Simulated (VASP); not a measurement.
All values below come from PBE GGA, VASP's PBE PAW potentials (set 64) (plane waves; VASP 6.6.1).

VASP ran on this input.

INCAR:
```
LMAXMIX = 4   ! l cut-off of mixed one-centre charges
ISYM = 0
NELECT = 562.0
ISIF = 2   ! forces and stress, cell fixed
EDIFFG = -0.03   ! ionic stop
ISMEAR = 0   ! Gaussian
LCHARG = .False.
ENCUT = 400   ! plane-wave cut-off (eV)
NSW = 60   ! most ionic steps
NELMIN = 4
LASPH = .True.
LREAL = Auto   ! projection in real space or not
ALGO = Fast   ! Davidson, then RMM-DIIS
LWAVE = .False.
IBRION = 2
GGA = PE
SYSTEM = Cd31Te32
PREC = Normal
EDIFF = 1E-5
NELM = 100   ! most electronic steps
SIGMA = 0.05   ! width (eV)
```

File POSCAR:
```
Cd31Te32
1.0
 13.2498873621   0.0000000000   0.0000000000
  0.0000000000  13.2498873621   0.0000000000
  0.0000000000   0.0000000000  13.2498873621
Cd Te
31 32
Cartesian
  6.6249436811   0.0000000000   0.0000000000
  9.9374155216   3.3124718405   0.0000000000
  9.9374155216   0.0000000000   3.3124718405
  0.0000000000   0.0000000000   0.0000000000
  3.3124718405   3.3124718405   0.0000000000
  6.6249436811   6.6249436811   0.0000000000
  9.9374155216   9.9374155216   0.0000000000
  3.3124718405   0.0000000000   3.3124718405
  6.6249436811   3.3124718405   3.3124718405
  9.9374155216   6.6249436811   3.3124718405
  6.6249436811   0.0000000000   6.6249436811
  9.9374155216   3.3124718405   6.6249436811
  9.9374155216   0.0000000000   9.9374155216
  0.0000000000   6.6249436811   0.0000000000
  3.3124718405   9.9374155216   0.0000000000
  0.0000000000   3.3124718405   3.3124718405
  3.3124718405   6.6249436811   3.3124718405
  6.6249436811   9.9374155216   3.3124718405
  0.0000000000   0.0000000000   6.6249436811
  3.3124718405   3.3124718405   6.6249436811
  9.9374155216   9.9374155216   6.6249436811
  3.3124718405   0.0000000000   9.9374155216
  6.6249436811   3.3124718405   9.9374155216
  9.9374155216   6.6249436811   9.9374155216
  0.0000000000   9.9374155216   3.3124718405
  0.0000000000   6.6249436811   6.6249436811
  3.3124718405   9.9374155216   6.6249436811
  0.0000000000   3.3124718405   9.9374155216
  3.3124718405   6.6249436811   9.9374155216
  6.6249436811   9.9374155216   9.9374155216
  0.0000000000   9.9374155216   9.9374155216
  8.2811796013   1.6562359203   1.6562359203
 11.5936514418   4.9687077608   1.6562359203
 11.5936514418   1.6562359203   4.9687077608
  1.6562359203   1.6562359203   1.6562359203
  4.9687077608   4.9687077608   1.6562359203
  8.2811796013   8.2811796013   1.6562359203
 11.5936514418  11.5936514418   1.6562359203
  4.9687077608   1.6562359203   4.9687077608
  8.2859495608   5.0164868546   5.0093319154
 11.5936514418   8.2811796013   4.9687077608
  8.2811796013   1.6562359203   8.2811796013
 11.5936514418   4.9687077608   8.2811796013
 11.5936514418   1.6562359203  11.5936514418
  1.6562359203   8.2811796013   1.6562359203
  4.9687077608  11.5936514418   1.6562359203
  1.6562359203   4.9687077608   4.9687077608
  4.9795196689   8.3006966854   4.9728284758
  8.2811796013  11.5936514418   4.9687077608
  1.6562359203   1.6562359203   8.2811796013
  4.9811229052   5.0165928537   8.2981129574
  8.2757471475   8.2530103408   8.3206112661
 11.5936514418  11.5936514418   8.2811796013
  4.9687077608   1.6562359203  11.5936514418
  8.2811796013   4.9687077608  11.5936514418
 11.5936514418   8.2811796013  11.5936514418
  1.6562359203  11.5936514418   4.9687077608
  1.6562359203   8.2811796013   8.2811796013
  4.9687077608  11.5936514418   8.2811796013
  1.6562359203   4.9687077608  11.5936514418
  4.9687077608   8.2811796013  11.5936514418
  8.2811796013  11.5936514418  11.5936514418
  1.6562359203  11.5936514418  11.5936514418
```

### KPOINTS
```
Automatic mesh
0
Gamma
1 1 1
0 0 0
```

POTCAR, in this order: Cd Te (PBE.64 set). Program: vasp_gam.

Output of the run:

### OUTCAR
```
 ion  position               nearest neighbor table
   1  0.500  0.000  0.000-  32 2.87  46 2.87  54 2.87  62 2.87
   2  0.750  0.250  0.000-  32 2.87  33 2.87  44 2.87  55 2.87
   3  0.750  0.000  0.250-  32 2.87  34 2.87  38 2.87  49 2.87
   4  0.000  0.000  0.000-  35 2.87  38 2.87  44 2.87  63 2.87
   5  0.250  0.250  0.000-  35 2.87  36 2.87  54 2.87  60 2.87
   6  0.500  0.500  0.000-  36 2.87  37 2.87  55 2.87  61 2.87
   7  0.750  0.750  0.000-  37 2.87  38 2.87  56 2.87  62 2.87
   8  0.250  0.000  0.250-  35 2.87  39 2.87  46 2.87  57 2.87
   9  0.500  0.250  0.250-  32 2.87  36 2.87  39 2.87  40 2.92
  10  0.750  0.500  0.250-  40 2.86  37 2.87  33 2.87  41 2.87
  11  0.500  0.000  0.500-  39 2.87  42 2.87  49 2.87  59 2.87
  12  0.750  0.250  0.500-  34 2.87  42 2.87  43 2.87  40 2.87
  13  0.750  0.000  0.750-  42 2.87  44 2.87  53 2.87  62 2.87
  14  0.000  0.500  0.000-  33 2.87  45 2.87  56 2.87  60 2.87
  15  0.250  0.750  0.000-  45 2.87  46 2.87  61 2.87  63 2.87
  16  0.000  0.250  0.250-  33 2.87  34 2.87  35 2.87  47 2.87
  17  0.250  0.500  0.250-  36 2.87  45 2.87  47 2.87  48 2.89
  18  0.500  0.750  0.250-  48 2.85  46 2.87  37 2.87  49 2.87
  19  0.000  0.000  0.500-  34 2.87  50 2.87  53 2.87  57 2.87
  20  0.250  0.250  0.500-  39 2.87  47 2.87  50 2.87  51 2.91
  21  0.750  0.750  0.500-  41 2.87  49 2.87  53 2.87  52 2.91
  22  0.250  0.000  0.750-  50 2.87  54 2.87  59 2.87  63 2.87
  23  0.500  0.250  0.750-  42 2.87  54 2.87  55 2.87  51 2.88
  24  0.750  0.500  0.750-  52 2.83  43 2.87  55 2.87  56 2.87
...
```

**OSZICAR**
```
...
DAV:   1    -0.152199455420E+03    0.14349E-03   -0.44332E-01   708   0.979E-01    0.118E-01
RMM:   2    -0.152199672538E+03   -0.21712E-03   -0.25170E-03   674   0.857E-02    0.303E-02
RMM:   3    -0.152199704503E+03   -0.31965E-04   -0.35778E-04   657   0.324E-02    0.173E-02
RMM:   4    -0.152199705934E+03   -0.14305E-05   -0.52540E-05   525   0.124E-02
   6 F= -.15219971E+03 E0= -.15216115E+03  d E =-.888560E-01
       N       E                     dE             d eps       ncg     rms          rms(c)
DAV:   1    -0.152210762679E+03   -0.11058E-01   -0.84490E+00   692   0.439E+00    0.458E-01
RMM:   2    -0.152215988293E+03   -0.52256E-02   -0.59276E-02   674   0.399E-01    0.149E-01
RMM:   3    -0.152216761667E+03   -0.77337E-03   -0.81869E-03   675   0.152E-01    0.136E-01
RMM:   4    -0.152216798550E+03   -0.36883E-04   -0.12533E-03   680   0.582E-02    0.108E-01
RMM:   5    -0.152216777584E+03    0.20966E-04   -0.28358E-04   649   0.278E-02    0.385E-02
RMM:   6    -0.152216785859E+03   -0.82742E-05   -0.59448E-05   536   0.120E-02
   7 F= -.15221679E+03 E0= -.15217822E+03  d E =-.170799E-01
       N       E                     dE             d eps       ncg     rms          rms(c)
DAV:   1    -0.152193292026E+03    0.23486E-01   -0.76077E+01   676   0.132E+01    0.138E+00
RMM:   2    -0.152241417402E+03   -0.48125E-01   -0.54498E-01   674   0.122E+00    0.462E-01
RMM:   3    -0.152248482669E+03   -0.70653E-02   -0.74878E-02   676   0.454E-01    0.419E-01
RMM:   4    -0.152248787036E+03   -0.30437E-03   -0.10615E-02   680   0.173E-01    0.340E-01
RMM:   5    -0.152248610995E+03    0.17604E-03   -0.29245E-03   674   0.873E-02    0.101E-01
RMM:   6    -0.152248692344E+03   -0.81349E-04   -0.50639E-04   683   0.344E-02    0.584E-02
RMM:   7    -0.152248663893E+03    0.28451E-04   -0.12979E-04   615   0.170E-02    0.258E-02
RMM:   8    -0.152248666204E+03   -0.23105E-05   -0.77618E-05   570   0.125E-02
   8 F= -.15224867E+03 E0= -.15221011E+03  d E =-.489603E-01
       N       E                     dE             d eps       ncg     rms          rms(c)
DAV:   1    -0.152001532968E+03    0.24713E+00   -0.30597E+02   682   0.264E+01    0.284E+00
RMM:   2    -0.152205583965E+03   -0.20405E+00   -0.23018E+00   674   0.265E+00    0.976E-01
RMM:   3    -0.152233810710E+03   -0.28227E-01   -0.30140E-01   676   0.921E-01    0.854E-01
RMM:   4    -0.152235310097E+03   -0.14994E-02   -0.42636E-02   682   0.351E-01    0.719E-01
RMM:   5    -0.152234423065E+03    0.88703E-03   -0.11501E-02   674   0.174E-01    0.231E-01
RMM:   6    -0.152234796367E+03   -0.37330E-03   -0.23162E-03   694   0.740E-02    0.124E-01
RMM:   7    -0.152234681123E+03    0.11524E-03   -0.72945E-04   676   0.408E-02    0.408E-02
RMM:   8    -0.152234706708E+03   -0.25585E-04   -0.23084E-04   648   0.232E-02    0.369E-02
RMM:   9    -0.152234698573E+03    0.81355E-05   -0.53774E-05   532   0.112E-02
   9 F= -.15223470E+03 E0= -.15219617E+03  d E =-.349926E-01
       N       E                     dE             d eps       ncg     rms          rms(c)
DAV:   1    -0.152158413004E+03    0.76294E-01   -0.13492E+02   674   0.177E+01    0.190E+00
RMM:   2    -0.152243350981E+03   -0.84938E-01   -0.95753E-01   674   0.166E+00    0.624E-01
RMM:   3    -0.152255467543E+03   -0.12117E-01   -0.12791E-01   675   0.605E-01    0.572E-01
RMM:   4    -0.152256130299E+03   -0.66276E-03   -0.19476E-02   682   0.232E-01    0.470E-01
RMM:   5    -0.152255788764E+03    0.34153E-03   -0.49914E-03   674   0.114E-01    0.139E-01
RMM:   6    -0.152255957596E+03   -0.16883E-03   -0.94841E-04   690   0.477E-02    0.715E-02
RMM:   7    -0.152255911437E+03    0.46159E-04   -0.23628E-04   639   0.228E-02    0.261E-02
RMM:   8    -0.152255916712E+03   -0.52753E-05   -0.15543E-04   623   0.178E-02    0.190E-02
RMM:   9    -0.152255915740E+03    0.97199E-06   -0.17783E-05   411   0.676E-03
  10 F= -.15225592E+03 E0= -.15221736E+03  d E =-.562098E-01
       N       E                     dE             d eps       ncg     rms          rms(c)
DAV:   1    -0.152263472405E+03   -0.75557E-02   -0.11126E+01   676   0.534E+00    0.737E-01
RMM:   2    -0.152274098638E+03   -0.10626E-01   -0.12112E-01   674   0.520E-01    0.223E-01
RMM:   3    -0.152275706833E+03   -0.16082E-02   -0.16585E-02   678   0.199E-01    0.208E-01
RMM:   4    -0.152275776108E+03   -0.69275E-04   -0.18782E-03   678   0.742E-02    0.170E-01
RMM:   5    -0.152275727879E+03    0.48229E-04   -0.62961E-04   674   0.389E-02    0.467E-02
RMM:   6    -0.152275743818E+03   -0.15938E-04   -0.11804E-04   564   0.159E-02    0.211E-02
RMM:   7    -0.152275737288E+03    0.65298E-05   -0.31160E-05   442   0.774E-03
  11 F= -.15227574E+03 E0= -.15223718E+03  d E =-.198215E-01
       N       E                     dE             d eps       ncg     rms          rms(c)
DAV:   1    -0.152274763689E+03    0.98013E-03   -0.93448E+00   692   0.489E+00    0.675E-01
RMM:   2    -0.152283702376E+03   -0.89387E-02   -0.10190E-01   674   0.476E-01    0.207E-01
RMM:   3    -0.152285050895E+03   -0.13485E-02   -0.13942E-02   678   0.182E-01    0.194E-01
RMM:   4    -0.152285106857E+03   -0.55963E-04   -0.15718E-03   678   0.679E-02    0.159E-01
RMM:   5    -0.152285064839E+03    0.42018E-04   -0.54317E-04   674   0.359E-02    0.428E-02
RMM:   6    -0.152285078188E+03   -0.13349E-04   -0.98819E-05   543   0.146E-02    0.199E-02
RMM:   7    -0.152285072177E+03    0.60108E-05   -0.28396E-05   435   0.743E-03
  12 F= -.15228507E+03 E0= -.15224651E+03  d E =-.291564E-01
       N       E                     dE             d eps       ncg     rms          rms(c)
DAV:   1    -0.152242156681E+03    0.42922E-01   -0.37344E+01   674   0.977E+00    0.133E+00
RMM:   2    -0.152278137429E+03   -0.35981E-01   -0.41324E-01   674   0.959E-01    0.411E-01
RMM:   3    -0.152283554307E+03   -0.54169E-02   -0.56314E-02   678   0.365E-01    0.374E-01
RMM:   4    -0.152283804824E+03   -0.25052E-03   -0.63667E-03   680   0.136E-01    0.313E-01
RMM:   5    -0.152283640469E+03    0.16436E-03   -0.20669E-03   674   0.705E-02    0.898E-02
RMM:   6    -0.152283701732E+03   -0.61263E-04   -0.40457E-04   692   0.296E-02    0.422E-02
RMM:   7    -0.152283681311E+03    0.20421E-04   -0.11080E-04   614   0.146E-02    0.197E-02
RMM:   8    -0.152283683818E+03   -0.25074E-05   -0.40778E-05   475   0.957E-03
  13 F= -.15228368E+03 E0= -.15224513E+03  d E =-.277681E-01
       N       E                     dE             d eps       ncg     rms          rms(c)
DAV:   1    -0.152275481652E+03    0.81997E-02   -0.11516E+01   676   0.543E+00    0.789E-01
RMM:   2    -0.152286339352E+03   -0.10858E-01   -0.12415E-01   674   0.526E-01    0.231E-01
RMM:   3    -0.152287995458E+03   -0.16561E-02   -0.16883E-02   678   0.201E-01    0.219E-01
RMM:   4    -0.152288069485E+03   -0.74027E-04   -0.19082E-03   678   0.749E-02    0.176E-01
RMM:   5    -0.152288033774E+03    0.35711E-04   -0.64908E-04   674   0.392E-02    0.478E-02
RMM:   6    -0.152288057876E+03   -0.24102E-04   -0.11637E-04   573   0.162E-02    0.223E-02
RMM:   7    -0.152288053203E+03    0.46727E-05   -0.40193E-05   468   0.873E-03
  14 F= -.15228805E+03 E0= -.15224949E+03  d E =-.321375E-01
       N       E                     dE             d eps       ncg     rms          rms(c)
DAV:   1    -0.152288244694E+03   -0.18682E-03   -0.62394E+00   692   0.399E+00    0.493E-01
RMM:   2    -0.152292433647E+03   -0.41890E-02   -0.49153E-02   674   0.378E-01    0.126E-01
RMM:   3    -0.152293071787E+03   -0.63814E-03   -0.67497E-03   674   0.145E-01    0.111E-01
RMM:   4    -0.152293123177E+03   -0.51390E-04   -0.10811E-03   682   0.560E-02    0.916E-02
RMM:   5    -0.152293107273E+03    0.15905E-04   -0.23379E-04   674   0.266E-02    0.265E-02
RMM:   6    -0.152293114088E+03   -0.68147E-05   -0.53097E-05   514   0.117E-02
  15 F= -.15229311E+03 E0= -.15225455E+03  d E =-.506088E-02
```

OUTCAR:
```
------------------------ aborting loop because EDIFF is reached ----------------------------------------
  FORCE on cell =-STRESS in cart. coord.  units (eV):
  Direction    XX          YY          ZZ          XY          YZ          ZX
  --------------------------------------------------------------------------------------
  Total      -24.3609758    -24.3678022    -24.3722680      0.0069036     -0.0089937      0.0272571
  in kB      -16.7791016    -16.7838034    -16.7868794      0.0047550     -0.0061946      0.0187739
  external PRESSURE =     -16.7832615 kB  Pullay stress =       0.0000000 kB
  volume of cell :     2326.14
      direct lattice vectors                 reciprocal lattice vectors
    13.249887362  0.000000000  0.000000000     0.075472340  0.000000000  0.000000000
     0.000000000 13.249887362  0.000000000     0.000000000  0.075472340  0.000000000
     0.000000000  0.000000000 13.249887362     0.000000000  0.000000000  0.075472340
  FREE ENERGIE OF THE ION-ELECTRON SYSTEM (eV)
  ---------------------------------------------------
  free  energy   TOTEN  =      -152.2931140876 eV

  energy  without entropy=     -152.2159835316  energy(sigma->0) =     -152.25454881

 reached required accuracy - stopping structural energy minimisation
```
(Selected blocks of OUTCAR.)

### CONTCAR
```
Cd31Te32
   1.00000000000000
    13.2498873621000008    0.0000000000000000    0.0000000000000000
     0.0000000000000000   13.2498873621000008    0.0000000000000000
     0.0000000000000000    0.0000000000000000   13.2498873621000008
  Cd              Te
    31    32
Direct
     0.5000106350847113    0.0004577029852628    0.0001134121701174
     0.7493381284063677    0.2504971877279384    0.9994912795222600
     0.7491121447953858    0.9991143998484593    0.2510183611120283
     0.0000335540590493    0.0000542714759790    0.0000928149079373
     0.2510689650025342    0.2509292829852694    0.0011450609503389
     0.4999902177719783    0.4999223638853262    0.0002791704324249
     0.7493350794017827    0.7495113340779754    0.0009050470061586
     0.2509058635879461    0.0012761730507995    0.2509428438467024
     0.5055645292243883    0.2539814036657166    0.2539372052981737
     0.7462095285262471    0.4942566611844098    0.2541233509026178
     0.5000400811194717    0.0002316434524740    0.4998885728199757
     0.7460119801033462    0.2541724930991245    0.4942685032335912
     0.7489778199613784    0.0010695275630458    0.7490182896276690
     0.0000509079702454    0.4999159799847764    0.0002759827733809
     0.2505635036046533    0.7494866949674219    0.9993251041465563
     0.0010729425010384    0.2509329150771477    0.2510728876946338
     0.2541272370327709    0.5059402568410862    0.2541530701948223
     0.4946330978092487    0.7462539573728582    0.2539462134402050
     0.9998770274340157    0.0001998916740926    0.4999120286936719
     0.2538682552209879    0.2540210886993023    0.5057100983062949
     0.7461538590007892    0.7459645485403431    0.5061899128134012
     0.2507838890731872    0.9992685380719104    0.7492139351680731
     0.4940679280377739    0.2542111899808262    0.7458865223745824
     0.7459851846573995    0.5054319559846849    0.7464201975710227
     0.9990232298814719    0.7492630753757286    0.2509783975762924
     0.0000027954507488    0.5000846307531012    0.4999414389493129
     0.2539687783042876    0.7463290617169884    0.4944404097391819
     0.9993509936873077    0.2506164682362384    0.7493719581480615
     0.2539920874315640    0.4943992969910392    0.7461305822566506
     0.5057806309437033    0.7458957848957495    0.7462883825089747
     0.0008000555352416    0.7495079674249484    0.7492653054714162
     0.6252565795246208    0.1251370123425471    0.1255200917120976
     0.8749259802704765    0.3746550438047407    0.1254336311851070
     0.8747904225715684    0.1252939451234862    0.3747265515577159
     0.1249937620414528    0.1251238395312653    0.1250328127994853
     0.3752304771520623    0.3753324883810698    0.1270326218338905
     0.6250560314482217    0.6247837713034528    0.1268016426465300
     0.8751099230406374    0.8752617627837944    0.1251752238478262
     0.3752285057968076    0.1270894907278904    0.3753233646377252
     0.6165367832003585    0.3834730172077887    0.3833345442742872
     0.8731788946204310    0.6248666410054615    0.3753614136373059
     0.6246961173155986    0.1270015832425898    0.6247220909001837
     0.8735225599193290    0.3750409756016014    0.6249343199662668
     0.8750003441373110    0.1247472066920769    0.8751133524357700
     0.1250912861196532    0.6253692125428653    0.1253873640020940
     0.3747933385626848    0.8751019470464986    0.1253291155260421
     0.1268981797625446    0.3754124089525833    0.3752812711183015
     0.3832967722582479    0.6171791583060697    0.3832195529612988
     0.6250420145069233    0.8732708276723841    0.3756248079978274
     0.1252640484356363    0.1251046706388990    0.6252160434797993
     0.3832803989455085    0.3836283600440002    0.6164640778859088
     0.6166913966884789    0.6164184283861679    0.6170542423351632
     0.8748641540867798    0.8751370315022731    0.6253714737690901
     0.3746872361127155    0.1253118988583244    0.8748446432205013
     0.6247768387424192    0.3748171753871414    0.8736741080587902
     0.8749213446737769    0.6253193926345204    0.8749092447255421
     0.1251831122183471    0.8750668350654351    0.3747157311164832
     0.1266729651912039    0.6249397046873949    0.6248762554549186
     0.3754378884021869    0.8734921271448691    0.6248440292893502
     0.1253387228640180    0.3747314606757836    0.8749864067220154
     0.3750017445276487    0.6248845316976775    0.8736621202552388
     0.6252630130979497    0.8750554859545077    0.8748769309227143
     0.1249712331433778    0.8753218174648129    0.8750355800681952
```

### OUTCAR
```
 val. band max:        1.3279251644   @ k =   0.0000   0.0000   0.0000

 cond. band min:       1.7287000892   @ k =   0.0000   0.0000   0.0000


 Fermi energy:         1.7136216504

 k-point     1 :       0.0000    0.0000    0.0000
  band No.  band energies     occupation
      1      -9.1286      2.00000
      2      -8.9242      2.00000
      3      -8.9221      2.00000
      4      -8.9215      2.00000
      5      -8.9206      2.00000
      6      -8.9189      2.00000
      7      -8.8947      2.00000
      8      -8.8519      2.00000
      9      -8.8513      2.00000
     10      -8.8495      2.00000
     11      -8.8164      2.00000
     12      -8.8142      2.00000
     13      -8.8137      2.00000
     14      -8.8113      2.00000
     15      -8.7956      2.00000
     16      -8.7941      2.00000
     17      -8.7922      2.00000
     18      -8.7656      2.00000
     19      -8.7646      2.00000
     20      -8.7278      2.00000
     21      -8.7246      2.00000
     22      -8.7232      2.00000
     23      -8.6831      2.00000
     24      -8.6813      2.00000
     25      -8.6794      2.00000
     26      -8.6633      2.00000
     27      -8.6620      2.00000
     28      -8.6601      2.00000
     29      -8.5477      2.00000
     30      -8.4385      2.00000
     31      -8.4363      2.00000
     32      -8.4356      2.00000
     33      -6.4340      2.00000
     34      -6.4338      2.00000
     35      -6.4334      2.00000
     36      -6.4146      2.00000
     37      -6.4145      2.00000
     38      -6.4142      2.00000
     39      -6.3971      2.00000
     40      -6.3968      2.00000
     41      -6.3966      2.00000
     42      -6.3954      2.00000
     43      -6.3946      2.00000
     44      -6.3926      2.00000
     45      -6.3923      2.00000
     46      -6.3919      2.00000
     47      -6.3826      2.00000
     48      -6.3823      2.00000
     49      -6.3820      2.00000
     50      -6.3736      2.00000
     51      -6.3736      2.00000
...
```

The cell is charged, with a uniform compensating background. The supercell is sampled at Γ alone, which is coarse: total energies, pressure and levels can be off, energies of defects by several tenths of an eV. Unless said otherwise, spin-orbit coupling is left out, though it shifts the bands of the heavy elements here.

The cell is a supercell with a defect, built from CdTe (zinc blende): vac_Cd, charge +2. The run is not spin-polarised, so no state with unpaired spins was tried. The "cond. band min" of the output isn't the conduction band edge: it belongs to three nearly degenerate levels of the vacancy at 1.73 eV, over which the smearing spreads two electrons, about 0.67 in each. Such an even filling keeps the vacancy nearly symmetric, and a Jahn-Teller distorted state may lie lower.
